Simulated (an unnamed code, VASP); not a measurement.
Two plane-wave programs on FeCl3

File INCAR:

```
SYSTEM = FeCl3
ALGO     = Normal         ! electronic algorithm
EDIFF    = 1E-6           ! SCF threshold, eV
ENCUT    = 520            ! plane-wave cutoff, eV
ISIF     = 2              ! what is computed and relaxed
ISMEAR   = 0              ! smearing method
LASPH    = .TRUE.         ! aspherical terms in the spheres
LCHARG   = .FALSE.        ! write CHGCAR
LDAU     = .TRUE.         ! DFT+U
LDAUJ    = 0 0          
LDAUL    = 2 -1           ! shell
LDAUPRINT= 1            
LDAUTYPE = 2            
LDAUU    = 7 0            ! U, eV
LMAXMIX  = 4              ! l up to which the mixer works
LREAL    = .FALSE.        ! projectors in reciprocal space
LWAVE    = .FALSE.        ! write WAVECAR
NBANDS   = 22             ! bands
NELM     = 150            ! most SCF steps
PREC     = Accurate       ! precision mode
SIGMA    = 0.05           ! smearing width, eV
```

KPOINTS

```
k-points
0
G
  4 4 4
  0 0 0
```

File POSCAR:

```
FeCl3
1.0
    4.9425175000      0.0000000000      0.0000000000
    0.0000000000      4.9425175000      0.0000000000
    0.0000000000      0.0000000000      4.9425175000
Fe Cl
1 3
Direct
    0.0000000000      0.0000000000      0.0000000000
    0.5000000000      0.0000000000      0.0000000000
    0.0000000000      0.0000000000      0.5000000000
    0.0000000000      0.5000000000      0.0000000000
```

Input for the unnamed code:

```yaml
crystal:
  lattice:
    - [4.9425175, 0.0, 0.0]
    - [0.0, 4.9425175, 0.0]
    - [0.0, 0.0, 4.9425175]
  atoms:
    - { symbol: Fe, position: [0.0, 0.0, 0.0] }
    - { symbol: Cl, position: [0.5, 0.0, 0.0] }
    - { symbol: Cl, position: [0.0, 0.0, 0.5] }
    - { symbol: Cl, position: [0.0, 0.5, 0.0] }
basis:
  ecutwfc: 420
  ecutrho_ratio: 4
kpoints:
  mp_grid: { grid: [4, 4, 4] }
hamiltonian:
  xc: lda
  hubbard: { sites: [{ site: 0, l: d, u_eff: 7.0 }] }
scf:
  occupations: { method: gaussian, width: 0.05 }
  lower_state_search: "off"
  max_iter: 150
output:
  forces: true
  stress: true
  eigenvalues: true
  populations: true
  hubbard: { sites: [{ site: 0, l: d }] }
```

Alike in both runs: task single point; functional LDA; k mesh 4 × 4 × 4; occupations gaussian, width 0.05 eV; no spin polarisation; Hubbard terms Fe d U = 7.0 eV.

```csv
,VASP,unnamed code
version,VASP 6.6.1,unnamed code
potentials or method,"VASP PAW LDA potentials, release 64 (Fe, Cl)","scalar-relativistic, plane waves, PAW"
plane-wave cutoff (eV),520,420
valence electrons in the cell,29,37
```

The unnamed code gave:

- gap on the k mesh at the Fermi level (eV): none
- pressure (GPa): -6.7

Task: What did VASP give for the same quantities?

Result: gap on the k mesh at the Fermi level (eV): none; pressure (GPa): -6.5.

The programs project onto different local orbitals, so the same U acts differently. A gap of «none» marks a metal or a gap that the smearing closes. The two sets of potentials don't hold the same shells in valence. The unnamed code warned: «filled_band_counts_differ_across_k_points».

Caveats: an odd number of electrons without spin polarisation forces a metal; a magnetic or distorted state may lie lower; the run has no spin polarisation; U without spin polarisation on a metal has little footing. Spin polarisation is off, so any magnetic state and its effect on volume and gap are missing.

Time and hardware:

- unnamed code: 5.2 s of wall time on 2 threads of an Arm Neoverse N1, started by `dft run input.yaml --threads 2 --pin off --max-ram 3072MiB --backend cpu --events-out ev --progress --plain --runs-dir out`.

Each run was timed once on a host shared with other jobs, which can slow it. A time includes anything else that the run computed. The unnamed code was a development build.
